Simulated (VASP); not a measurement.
Calculation: PBEsol GGA, VASP's PBE PAW potentials (set 64) (plane waves; VASP 6.6.1).

VASP input:

INCAR:
```
SYSTEM = BN
PREC = Accurate
ENCUT = 400
EDIFF = 1E-6
NELM = 100
ALGO = Normal
LREAL = .FALSE.
LASPH = .TRUE.
ISMEAR = 0
SIGMA = 0.01
GGA = PS
LWAVE = .FALSE.
LCHARG = .FALSE.
ISIF = 2
```

POSCAR:
```
BN
1
    2.5016400000     0.0000000000     0.0000000000
   -1.2508200000     2.1664840000     0.0000000000
    0.0000000000     0.0000000000     7.3693200000
B N
2 2
Direct
  0.6493320000   0.3044380000   0.7493510000
  0.3570500000   0.6879830000   0.2513480000
  0.0063520000   0.0096460000   0.7480540000
 -0.0127330000  -0.0020680000   0.2512460000
```

KPOINTS:
```
Automatic mesh
0
gamma
 15 15 5
0 0 0
```

POTCAR, in this order: B N (PBE.64 set). Program: vasp_std.

The resulting files:

### OSZICAR
```
       N       E                     dE             d eps       ncg     rms          rms(c)
DAV:   1     0.496166919986E+02    0.49617E+02   -0.71823E+03 13716   0.987E+02
DAV:   2    -0.360727077984E+02   -0.85689E+02   -0.77740E+02 19232   0.227E+02
DAV:   3    -0.398631701113E+02   -0.37905E+01   -0.37667E+01 17580   0.516E+01
DAV:   4    -0.399019936245E+02   -0.38824E-01   -0.38801E-01 16660   0.582E+00
DAV:   5    -0.399026069987E+02   -0.61337E-03   -0.61328E-03 17496   0.710E-01    0.112E+01
DAV:   6    -0.366884943944E+02    0.32141E+01   -0.77720E+00 16028   0.219E+01    0.529E+00
DAV:   7    -0.363523211617E+02    0.33617E+00   -0.47415E-01 17436   0.559E+00    0.320E+00
DAV:   8    -0.362541834520E+02    0.98138E-01   -0.31054E-01 16968   0.423E+00    0.426E-01
DAV:   9    -0.362516974700E+02    0.24860E-02   -0.13665E-02 15992   0.101E+00    0.183E-01
DAV:  10    -0.362529596443E+02   -0.12622E-02   -0.13461E-03 16844   0.306E-01    0.427E-02
DAV:  11    -0.362531644193E+02   -0.20478E-03   -0.13002E-04 16960   0.960E-02    0.266E-02
DAV:  12    -0.362532181475E+02   -0.53728E-04   -0.75176E-05 15444   0.642E-02    0.442E-03
DAV:  13    -0.362532184383E+02   -0.29082E-06   -0.16208E-06 14592   0.124E-02
   1 F= -.36253218E+02 E0= -.36253218E+02  d E =-.256985E-16
```

**OUTCAR**
```
------------------------ aborting loop because EDIFF is reached ----------------------------------------
  FORCE on cell =-STRESS in cart. coord.  units (eV):
  Direction    XX          YY          ZZ          XY          YZ          ZX
  --------------------------------------------------------------------------------------
  Total        2.0370097     -1.5045098     -0.9266230      1.1541302      0.0281988      0.0039077
  in kB       81.7139062    -60.3528644    -37.1711455     46.2975129      1.1311854      0.1567565
  external PRESSURE =      -5.2700346 kB  Pullay stress =       0.0000000 kB
  volume of cell :       39.94
      direct lattice vectors                 reciprocal lattice vectors
     2.501640000  0.000000000  0.000000000     0.399737772  0.230788688  0.000000000
    -1.250820000  2.166484000  0.000000000     0.000000000  0.461577376  0.000000000
     0.000000000  0.000000000  7.369320000     0.000000000  0.000000000  0.135697731
  FREE ENERGIE OF THE ION-ELECTRON SYSTEM (eV)
  ---------------------------------------------------
  free  energy   TOTEN  =       -36.2532184383 eV

  energy  without entropy=      -36.2532184383  energy(sigma->0) =      -36.25321844
```
(Selected blocks of OUTCAR.)

OUTCAR:
```
 val. band max:        1.6503531530   @ k =   0.3333   0.3333   0.0000

 cond. band min:       5.0406762199   @ k =   0.4667   0.0667   0.0000


 Fermi energy:         1.7020156874

 k-point     1 :       0.0000    0.0000    0.0000
  band No.  band energies     occupation
      1     -16.2967      2.00000
      2     -16.1663      2.00000
      3      -4.5057      2.00000
      4      -3.2386      2.00000
      5      -0.8485      2.00000
      6      -0.7715      2.00000
      7       1.0416      2.00000
      8       1.1140      2.00000
      9       5.9909      0.00000
     10      10.3534      0.00000
     11      11.6535      0.00000
     12      11.8101      0.00000

 k-point     2 :       0.0667   -0.0000    0.0000
  band No.  band energies     occupation
      1     -16.2121      2.00000
      2     -16.0832      2.00000
      3      -4.3847      2.00000
      4      -3.1279      2.00000
      5      -1.1341      2.00000
      6      -1.0768      2.00000
      7       0.8204      2.00000
      8       0.8735      2.00000
      9       6.1437      0.00000
     10      10.3642      0.00000
     11      11.8731      0.00000
     12      12.2299      0.00000

 k-point     3 :       0.0000    0.0667    0.0000
  band No.  band energies     occupation
      1     -16.2084      2.00000
      2     -16.0794      2.00000
      3      -4.3886      2.00000
      4      -3.1331      2.00000
      5      -0.9870      2.00000
      6      -0.9566      2.00000
      7       0.6547      2.00000
      8       0.6788      2.00000
      9       6.1576      0.00000
     10      10.3684      0.00000
     11      11.7987      0.00000
     12      11.8931      0.00000

 k-point     4 :      -0.0667    0.0667    0.0000
  band No.  band energies     occupation
      1     -16.2104      2.00000
      2     -16.0815      2.00000
      3      -4.3864      2.00000
      4      -3.1302      2.00000
      5      -1.1211      2.00000
      6      -0.9883      2.00000
...
```

At this cut-off the stress carries a Pulay error, which pulls relaxed volumes low.

The structure comes from a computed database's BN entry; how it stands against other phases isn't given here. The cell was not relaxed at this level, atoms are displaced from their ideal sites.
